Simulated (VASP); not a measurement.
Output of a VASP run:

File OSZICAR:
```
       N       E                     dE             d eps       ncg     rms          rms(c)
DAV:   1     0.429810364598E+01    0.42981E+01   -0.37174E+03  1384   0.810E+02
DAV:   2    -0.185052318584E+02   -0.22803E+02   -0.21709E+02  1864   0.116E+02
DAV:   3    -0.188059745447E+02   -0.30074E+00   -0.28932E+00  1656   0.155E+01
DAV:   4    -0.188080247166E+02   -0.20502E-02   -0.20728E-02  2048   0.803E-01
DAV:   5    -0.188080266196E+02   -0.19030E-05   -0.19028E-05  1704   0.171E-02    0.547E+00
DAV:   6    -0.174737496543E+02    0.13343E+01   -0.29020E+00  1440   0.101E+01    0.256E+00
DAV:   7    -0.172811191186E+02    0.19263E+00   -0.96031E-01  1776   0.577E+00    0.884E-01
DAV:   8    -0.172786177955E+02    0.25013E-02   -0.13882E-02  1384   0.130E+00    0.187E-01
DAV:   9    -0.172784418354E+02    0.17596E-03   -0.16262E-03  1776   0.250E-01    0.662E-02
DAV:  10    -0.172784307849E+02    0.11051E-04   -0.68254E-05  1680   0.631E-02    0.216E-02
DAV:  11    -0.172784313341E+02   -0.54917E-06   -0.32006E-06  1720   0.160E-02
   1 F= -.17278431E+02 E0= -.17278214E+02  d E =-.650687E-03
```

### OUTCAR
```
------------------------ aborting loop because EDIFF is reached ----------------------------------------
  FORCE on cell =-STRESS in cart. coord.  units (eV):
  Direction    XX          YY          ZZ          XY          YZ          ZX
  --------------------------------------------------------------------------------------
  Total       -0.1457954     -0.1457954      0.6229441      0.0000000     -0.0000000     -0.0000000
  in kB       -9.1321552     -9.1321519     39.0192135      0.0000000     -0.0000000     -0.0000000
  external PRESSURE =       6.9183021 kB  Pullay stress =       0.0000000 kB
  volume of cell :       25.58
      direct lattice vectors                 reciprocal lattice vectors
     1.505000000 -2.606736000  0.000000000     0.332225914 -0.191810755  0.000000000
     1.505000000  2.606736000  0.000000000     0.332225914  0.191810755  0.000000000
     0.000000000  0.000000000  3.260000000     0.000000000  0.000000000  0.306748466
 POSITION                                       TOTAL-FORCE (eV/Angst)
 -----------------------------------------------------------------------------------
      0.00000      0.00000      0.00000        -0.000000      0.000000      0.000000
      1.50500      0.86891      1.63000        -0.000000     -0.000000      0.000000
      1.50500     -0.86891      1.63000         0.000000      0.000000      0.000000
 -----------------------------------------------------------------------------------
    total drift:                                0.000000     -0.000000      0.000000
  FREE ENERGIE OF THE ION-ELECTRON SYSTEM (eV)
  ---------------------------------------------------
  free  energy   TOTEN  =       -17.2784313341 eV

  energy  without entropy=      -17.2777806474  energy(sigma->0) =      -17.27821444
```
(Selected blocks of OUTCAR.)

**POSCAR**
```
AlB2
1
    1.5050000000    -2.6067360000     0.0000000000
    1.5050000000     2.6067360000     0.0000000000
    0.0000000000     0.0000000000     3.2600000000
Al B
1 2
Direct
  0.0000000000   0.0000000000   0.0000000000
  0.3333330000   0.6666670000   0.5000000000
  0.6666670000   0.3333330000   0.5000000000
```

Problem. Reconstruct the remaining input files.

Solution. This is not unique; one that fits is the input of the run itself, PBE GGA, plane waves, VASP's PBE PAW potentials (set 64).

**INCAR**
```
ISIF=2   # forces and stress, cell fixed
ENCUT=475   # plane-wave cut-off (eV)
LCHARG=.False.
GGA=PE
ALGO=Normal   # blocked Davidson
LASPH=.True.   # aspherical one-centre terms
SIGMA=0.1
LREAL=.False.   # projection in real space or not
EDIFF=1E-6   # SCF stop (eV)
ISMEAR=1   # Methfessel-Paxton
SYSTEM=AlB2
NELM=100
PREC=Accurate
LWAVE=.False.
```

KPOINTS:
```
Automatic mesh
0
Gamma
11 11 9
0 0 0
```

POTCAR, in this order: Al B (PBE.64 set). Program: vasp_std.

At this cut-off the stress carries a Pulay error, which pulls relaxed volumes low.

The compound is AlB2 in the AlB2 type structure. The cell was not relaxed at this level. The run is one of a series of settings (ENCUT = 475 against the base run), some of them coarse on purpose. The electron count is odd and the run is not spin-polarised, which forces a metal.
